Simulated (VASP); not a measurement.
Set up this calculation in VASP 6.6.1, as the native input.

| Quantity | Value |
| --- | --- |
| Task | single point |
| Functional | PBE |
| Potentials or basis | VASP PAW PBE potentials, release 64 (S, C) |
| Cutoff | 520 eV |
| k mesh | 6 × 6 × 2 |
| Occupations | fermi-dirac, width 0.1 eV |
| Spin | no spin polarisation |
| Dipole correction | no |
| Further INCAR settings | ALGO = Normal; EDIFF = 1e-06; NBANDS = 15 |

The structure of CS2 lies in POSCAR:

```
CS2
1.0
    2.8424310000      1.6607760000      0.0000000000
    2.8424310000     -1.6607760000      0.0000000000
    0.9612170000      0.0000000000    -10.5253200000
S C
2 1
Direct
    0.3142000000      0.3142000000      0.1240000000
    0.6858000000      0.6858000000      0.8760000000
    0.0000000000      0.0000000000      0.0000000000
```

The cell was built by a generator and needn't be a form met in nature.

The input as run:

INCAR

```
  PREC = Accurate
  ENCUT = 520
  EDIFF = 1E-6
  ISMEAR = -1
  SIGMA = 0.1
  LREAL = False
  LASPH = True
  NELM = 60
  ALGO = Normal
  ISIF = 2
  LWAVE = False
  LCHARG = False
  GGA = PE
  NBANDS = 15
```

KPOINTS

```
regular mesh
0
Gamma
  6 6 2
```

Potentials or basis: VASP PAW PBE potentials, release 64 (S, C).

Launch:

```bash
$ cat potpaw_PBE.64/S/POTCAR potpaw_PBE.64/C/POTCAR > POTCAR
$ mpirun -np 1 vasp_std > vasp.out
```

Results of the run:

The largest force is 0.852 eV/Å and the band gap on the k mesh is none (metal or under the smearing width).

Caveat: the k mesh is coarse (spacing up to 0.37 Å⁻¹), so the values aren't converged.

It took 18 s on 1 thread of Intel(R) Xeon(R) Platinum 8488C (Sapphire Rapids), on a shared host, peak memory 0.2 GiB.
